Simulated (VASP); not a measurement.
Computed with PBEsol GGA, VASP's PBE PAW potentials (set 64) (plane waves; VASP).

VASP ran on this input.

File KPOINTS:
```
k-points along high-symmetry lines
15
Line-mode
Reciprocal
  0.000000   0.000000   0.000000 ! GAMMA
  0.500000   0.000000   0.500000 ! X

  0.500000   0.000000   0.500000 ! X
  0.625000   0.250000   0.625000 ! U

  0.375000   0.375000   0.750000 ! K
  0.000000   0.000000   0.000000 ! GAMMA

  0.000000   0.000000   0.000000 ! GAMMA
  0.500000   0.500000   0.500000 ! L

  0.500000   0.500000   0.500000 ! L
  0.500000   0.250000   0.750000 ! W

  0.500000   0.250000   0.750000 ! W
  0.500000   0.000000   0.500000 ! X
```

INCAR:
```
! general
SYSTEM   =  MoN
PREC     =  Accurate
ENCUT    =  520   ! plane-wave cut-off (eV)
LREAL    =  F   ! projection in real space or not
LASPH    =  T   ! aspherical one-centre terms
ICHARG   =  11   ! fixed density

! electronic loop
EDIFF    =  1E-7
NELM     =  100   ! most electronic steps
ALGO     =  Normal   ! blocked Davidson
LMAXMIX  =  4   ! l cut-off of mixed one-centre charges

! smearing
ISMEAR   =  0
SIGMA    =  0.05   ! width (eV)

! functional
GGA      =  PS

! output
LWAVE    =  F
LCHARG   =  F
LORBIT   =  11
```

### POSCAR
```
MoN
1
    0.0000000000     2.1469763124     2.1469763124
    2.1469763124     0.0000000000     2.1469763124
    2.1469763124     2.1469763124     0.0000000000
N Mo
1 1
Direct
  0.0000000000   0.0000000000   0.0000000000
  0.5000000000   0.5000000000   0.5000000000
```

POTCAR, in this order: N Mo_sv (PBE.64 set). Program: vasp_std. Read from the step before: CHGCAR.

The run wrote:

**OUTCAR**
```
 ion  position               nearest neighbor table
   1  0.000  0.000  0.000-   2 2.15   2 2.15   2 2.15   2 2.15   2 2.15   2 2.15
   2  0.500  0.500  0.500-   1 2.15   1 2.15   1 2.15   1 2.15   1 2.15   1 2.15
  LATTYP: Found a face centered cubic cell.
 ALAT       =     4.2939526248
 Subroutine PRICEL returns:
 Original cell was already a primitive cell.
 Subroutine GETGRP returns: Found 48 space group operations
The static configuration has the point symmetry O_h .
The dynamic configuration has the point symmetry O_h .
 Subroutine INISYM returns: Found 48 space group operations
   k-points           NKPTS =     90   k-points in BZ     NKDIM =     90   number of bands    NBANDS=     13
   number of dos      NEDOS =    301   number of ions     NIONS =      2
   total plane-waves  NPLWV =  13824
   dimension x,y,z NGX =    24 NGY =   24 NGZ =   24
   dimension x,y,z NGXF=    48 NGYF=   48 NGZF=   48
   ions per type =               1   1
   PREC   = accura    normal or accurate (medium, high low for compatibility)
   ISTART =      0    job   : 0-new  1-cont  2-samecut
   ICHARG =     11    charge: 1-file 2-atom 10-const
   ISPIN  =      1    spin polarized calculation?
   LNONCOLLINEAR =      F non collinear calculations
   LSORBIT =      F    spin-orbit coupling
   INIWAV =      1    electr: 0-lowe 1-rand  2-diag
   ENCUT  =  520.0 eV  38.22 Ry    6.18 a.u.   5.65  5.65  5.65*2*pi/ulx,y,z
   NELM   =    100;   NELMIN=  2; NELMDL= -5     # of ELM steps
   EDIFF  = 0.1E-06   stopping-criterion for ELM
   LREAL  =      F    real-space projection
   NLSPLINE    = F    spline interpolate recip. space projectors
   LMAXMIX     =    4 max onsite mixed and CHGCAR
   VOSKOWN=      0    Vosko Wilk Nusair interpolation
   EDIFFG = 0.1E-05   stopping-criterion for IOM
   NSW    =      0    number of steps for IOM
   NBLOCK =      1;   KBLOCK =      1    inner block; outer block
   IBRION =     -1    ionic relax: 0-MD 1-quasi-New 2-CG
   NFREE  =      0    steps in history (QN), initial steepest desc. (CG)
   ISIF   =      2    stress and relaxation
   ISYM   =      2    0-nonsym 1-usesym 2-fastsym
   TEIN   =    0.0    initial temperature
   TEBEG  =    0.0;   TEEND  =   0.0 temperature during run
...
```

OSZICAR:
```
       N       E                     dE             d eps       ncg     rms          rms(c)
DAV:   1     0.147674171747E+03    0.14767E+03   -0.12181E+04  2361   0.150E+03
DAV:   2    -0.150131943544E+02   -0.16269E+03   -0.15854E+03  2820   0.412E+02
DAV:   3    -0.194129804584E+02   -0.43998E+01   -0.42457E+01  2641   0.631E+01
DAV:   4    -0.194585079424E+02   -0.45527E-01   -0.45497E-01  2570   0.581E+00
DAV:   5    -0.194590891343E+02   -0.58119E-03   -0.58117E-03  2623   0.505E-01
DAV:   6    -0.194590969660E+02   -0.78317E-05   -0.78318E-05  2654   0.527E-02
DAV:   7    -0.194590971145E+02   -0.14847E-06   -0.14734E-06  2525   0.613E-03
DAV:   8    -0.194590971171E+02   -0.26189E-08   -0.38019E-08  1405   0.861E-04
   1 F= -.19459097E+02 E0= -.19457276E+02  d E =-.364215E-02
```

File OUTCAR:
```
 val. band max:       13.2238255098   @ k =   0.2143   0.0000   0.2143

 cond. band min:      13.2359487766   @ k =   0.5000   0.2857   0.7143



 k-point     1 :       0.0000    0.0000    0.0000
  band No.  band energies     occupation
      1     -48.4193      2.00000
      2     -22.2052      2.00000
      3     -22.2052      2.00000
      4     -22.2052      2.00000
      5      -4.2366      2.00000
      6      10.4794      2.00000
      7      10.4794      2.00000
      8      10.4794      2.00000
      9      11.0094      2.00000
     10      11.0094      2.00000
     11      11.0094      2.00000
     12      12.6532      2.00000
     13      12.6532      2.00000

 k-point     2 :       0.0357    0.0000    0.0357
  band No.  band energies     occupation
      1     -48.4174      2.00000
      2     -22.2160      2.00000
      3     -22.2088      2.00000
      4     -22.2088      2.00000
      5      -4.1989      2.00000
      6      10.0253      2.00000
      7      10.2541      2.00000
      8      10.2541      2.00000
      9      10.9580      2.00000
     10      11.2919      2.00000
     11      11.2919      2.00000
     12      12.6707      2.00000
     13      13.0907      1.99989

 k-point     3 :       0.0714    0.0000    0.0714
  band No.  band energies     occupation
      1     -48.4121      2.00000
      2     -22.2475      2.00000
      3     -22.2194      2.00000
      4     -22.2194      2.00000
      5      -4.0897      2.00000
      6       9.1634      2.00000
      7       9.9338      2.00000
      8       9.9338      2.00000
      9      10.8103      2.00000
     10      11.7806      2.00000
     11      11.7806      2.00000
     12      12.7226      2.00000
     13      13.8882      0.00000

 k-point     4 :       0.1071    0.0000    0.1071
  band No.  band energies     occupation
      1     -48.4035      2.00000
      2     -22.2974      2.00000
      3     -22.2364      2.00000
      4     -22.2364      2.00000
...
```

The density is held fixed in this step, so its total energy and stress have no physical meaning.

The structure was generated: MoN was put into the rocksalt type (Fm-3m), which need not be its known phase. It was relaxed first, which changed the volume by +12 %. The electron count is odd and the run is not spin-polarised, which forces a metal. VASP warned that the highest band is occupied, so more bands are needed.
